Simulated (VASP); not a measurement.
Relaxed, unreconstructed slabs of Y (hcp). Computed with PBEsol GGA, VASP's PBE PAW potentials (set 64) (plane waves; VASP 6.6.1).

Slab and bulk use different k-meshes, so the surface energy is good to a few per cent at best.

Q: What are the surface energies of the faces (100) [6 atoms] and (001) [4 atoms], and do these slabs settle which is lower?

A: (100) [6 atoms] (1.09 J/m²), (001) [4 atoms] (1.11 J/m²). The difference is within the error of a few per cent, so the order isn't settled.

Q: And what are their work functions?

A: (100) [6 atoms] 3.39 eV, (001) [4 atoms] 3.28 eV.

Runs of the series that failed, ran out of time, didn't relax or are held back are left out, and each face is given by its thickest slab.

The cell is a thin slab with vacuum, built from Y (hcp).
